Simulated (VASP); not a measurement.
Output of a VASP run:

OUTCAR:
```
 ion  position               nearest neighbor table
   1  0.000  0.000  0.000-   3 1.97   6 1.97   5 2.00   4 2.00   4 2.00   5 2.00
   2  0.500  0.500  0.500-   4 1.97   5 1.97   3 2.00   6 2.00   3 2.00   6 2.00
   3  0.309  0.309  0.000-   1 1.97   2 2.00   2 2.00
   4  0.809  0.191  0.500-   2 1.97   1 2.00   1 2.00
   5  0.191  0.809  0.500-   2 1.97   1 2.00   1 2.00
   6  0.691  0.691  0.000-   1 1.97   2 2.00   2 2.00
  LATTYP: Found a simple tetragonal cell.
 ALAT       =     4.5068563476
 C/A-ratio  =     0.7049549891
 Subroutine PRICEL returns:
 Original cell was already a primitive cell.
 Subroutine GETGRP returns: Found 16 space group operations
The static configuration has the point symmetry D_2h.
 The point group associated with its full space group is D_4h.
The dynamic configuration has the point symmetry D_2h.
 Subroutine INISYM returns: Found 16 space group operations
 Subroutine IBZKPT returns following result:
 Found     60 irreducible k-points:

 Following reciprocal coordinates:
            Coordinates               Weight
  0.000000  0.000000  0.000000      1.000000
  0.142857  0.000000  0.000000      4.000000
  0.285714  0.000000  0.000000      4.000000
  0.428571  0.000000  0.000000      4.000000
  0.142857  0.142857  0.000000      4.000000
  0.285714  0.142857  0.000000      8.000000
  0.428571  0.142857  0.000000      8.000000
  0.285714  0.285714  0.000000      4.000000
  0.428571  0.285714  0.000000      8.000000
  0.428571  0.428571  0.000000      4.000000
  0.000000  0.000000  0.100000      2.000000
  0.142857  0.000000  0.100000      8.000000
  0.285714  0.000000  0.100000      8.000000
  0.428571  0.000000  0.100000      8.000000
  0.142857  0.142857  0.100000      8.000000
  0.285714  0.142857  0.100000     16.000000
  0.428571  0.142857  0.100000     16.000000
  0.285714  0.285714  0.100000      8.000000
  0.428571  0.285714  0.100000     16.000000
  0.428571  0.428571  0.100000      8.000000
  0.000000  0.000000  0.200000      2.000000
  0.142857  0.000000  0.200000      8.000000
  0.285714  0.000000  0.200000      8.000000
  0.428571  0.000000  0.200000      8.000000
  0.142857  0.142857  0.200000      8.000000
  0.285714  0.142857  0.200000     16.000000
  0.428571  0.142857  0.200000     16.000000
  0.285714  0.285714  0.200000      8.000000
  0.428571  0.285714  0.200000     16.000000
  0.428571  0.428571  0.200000      8.000000
  0.000000  0.000000  0.300000      2.000000
  0.142857  0.000000  0.300000      8.000000
  0.285714  0.000000  0.300000      8.000000
  0.428571  0.000000  0.300000      8.000000
  0.142857  0.142857  0.300000      8.000000
  0.285714  0.142857  0.300000     16.000000
  0.428571  0.142857  0.300000     16.000000
  0.285714  0.285714  0.300000      8.000000
  0.428571  0.285714  0.300000     16.000000
  0.428571  0.428571  0.300000      8.000000
   k-points           NKPTS =     60   k-points in BZ     NKDIM =     60   number of bands    NBANDS=     25
   number of dos      NEDOS =    301   number of ions     NIONS =      6
   total plane-waves  NPLWV =  44800
   dimension x,y,z NGX =    40 NGY =   40 NGZ =   28
   dimension x,y,z NGXF=    80 NGYF=   80 NGZF=   56
   ions per type =               2   4
   PREC   = accura    normal or accurate (medium, high low for compatibility)
   ISTART =      0    job   : 0-new  1-cont  2-samecut
   ICHARG =      2    charge: 1-file 2-atom 10-const
   ISPIN  =      1    spin polarized calculation?
   LNONCOLLINEAR =      F non collinear calculations
   LSORBIT =      F    spin-orbit coupling
   INIWAV =      1    electr: 0-lowe 1-rand  2-diag
   ENCUT  =  620.0 eV  45.57 Ry    6.75 a.u.   9.15  9.15  6.45*2*pi/ulx,y,z
   NELM   =    100;   NELMIN=  2; NELMDL= -5     # of ELM steps
   EDIFF  = 0.1E-05   stopping-criterion for ELM
   LREAL  =      F    real-space projection
   NLSPLINE    = F    spline interpolate recip. space projectors
...
```

### OSZICAR
```
       N       E                     dE             d eps       ncg     rms          rms(c)
DAV:   1     0.530687868719E+03    0.53069E+03   -0.23857E+04  3000   0.192E+03
DAV:   2     0.181524239112E+02   -0.51254E+03   -0.50279E+03  3062   0.509E+02
DAV:   3    -0.474849540318E+02   -0.65637E+02   -0.64002E+02  4503   0.176E+02
DAV:   4    -0.501330032459E+02   -0.26480E+01   -0.25810E+01  3595   0.342E+01
DAV:   5    -0.502167486100E+02   -0.83745E-01   -0.83411E-01  4049   0.629E+00    0.494E+01
DAV:   6    -0.430734905172E+02    0.71433E+01   -0.52166E+01  4505   0.638E+01    0.228E+01
DAV:   7    -0.423704089956E+02    0.70308E+00   -0.64614E+00  4537   0.303E+01    0.149E+01
DAV:   8    -0.422602655884E+02    0.11014E+00   -0.63102E-01  4700   0.876E+00    0.910E-01
DAV:   9    -0.422569442414E+02    0.33213E-02   -0.31160E-02  3690   0.136E+00    0.454E-01
DAV:  10    -0.422551344876E+02    0.18098E-02   -0.68067E-03  4154   0.998E-01    0.145E-01
DAV:  11    -0.422550626786E+02    0.71809E-04   -0.12782E-03  3666   0.258E-01    0.579E-02
DAV:  12    -0.422550648755E+02   -0.21969E-05   -0.93664E-05  4687   0.125E-01    0.318E-02
DAV:  13    -0.422550664699E+02   -0.15944E-05   -0.13281E-05  3653   0.292E-02    0.313E-03
DAV:  14    -0.422550664486E+02    0.21324E-07   -0.43716E-07  2094   0.583E-03
   1 F= -.40241148E+02 E0= -.40241273E+02  d E =-.402411E+02
```

OUTCAR:
```
------------------------ aborting loop because EDIFF is reached ----------------------------------------
  FORCE on cell =-STRESS in cart. coord.  units (eV):
  Direction    XX          YY          ZZ          XY          YZ          ZX
  --------------------------------------------------------------------------------------
  Total        1.9729522      1.9729522      1.9756098     -0.0000000      0.0000000      0.0000000
  in kB       48.9829143     48.9829143     49.0488933     -0.0000000      0.0000000      0.0000000
  external PRESSURE =      -0.9950927 kB  Pullay stress =      50.0000000 kB
  volume of cell :       64.53
      direct lattice vectors                 reciprocal lattice vectors
     4.506856348  0.000000000  0.000000000     0.221884152  0.000000000  0.000000000
     0.000000000  4.506856348  0.000000000     0.000000000  0.221884152  0.000000000
     0.000000000  0.000000000  3.177130868     0.000000000  0.000000000  0.314749389
  FREE ENERGIE OF THE ION-ELECTRON SYSTEM (eV)
  ---------------------------------------------------
  free  energy   TOTEN  =       -42.2550664486 eV

  energy  without entropy=      -42.2554425760  energy(sigma->0) =      -42.25519182
  enthalpy is  TOTEN    =       -40.2411476445 eV   P V=        2.0139188041

 reached required accuracy - stopping structural energy minimisation
```
(Selected blocks of OUTCAR.)

File POSCAR:
```
IrO2
1
    4.5068563476    -0.0000000000     0.0000000000
    0.0000000000     4.5068563476     0.0000000000
    0.0000000000     0.0000000000     3.1771308676
Ir O
2 4
Direct
  0.0000000000   1.0000000000   0.0000000000
  0.5000000000   0.5000000000   0.5000000000
  0.3085740828   0.3085740828   0.0000000000
  0.8085740828   0.1914259172   0.5000000000
  0.1914259172   0.8085740828   0.5000000000
  0.6914259172   0.6914259172   0.0000000000
```

### Question
Write an INCAR and KPOINTS that could have produced this output.

### Answer
One answer among several that fit: the input of the run itself, PBE GGA, plane waves, VASP's PBE PAW potentials (set 64).

KPOINTS:
```
Automatic mesh
0
Gamma
7 7 10
0 0 0
```

INCAR:
```
# general
SYSTEM  = IrO2
PREC    = Accurate
ENCUT   = 620
LREAL   = .FALSE.
LASPH   = .TRUE.

# electronic loop
EDIFF   = 1E-6   # SCF stop (eV)
NELM    = 100   # most electronic steps
ALGO    = Normal   # blocked Davidson
LMAXMIX = 6   # l cut-off of mixed one-centre charges

# smearing
ISMEAR  = 1
SIGMA   = 0.1

# functional
GGA     = PE   # PBE

# ions
IBRION  = 2   # conjugate gradients
NSW     = 40
ISIF    = 3
EDIFFG  = -0.02   # ionic stop
PSTRESS = 50   # kbar

# output
LWAVE   = .FALSE.
LCHARG  = .FALSE.
```

POTCAR, in this order: Ir O (PBE.64 set). Program: vasp_std.

The compound is IrO2 in the rutile structure. It was relaxed first under an external pressure of 5 GPa.
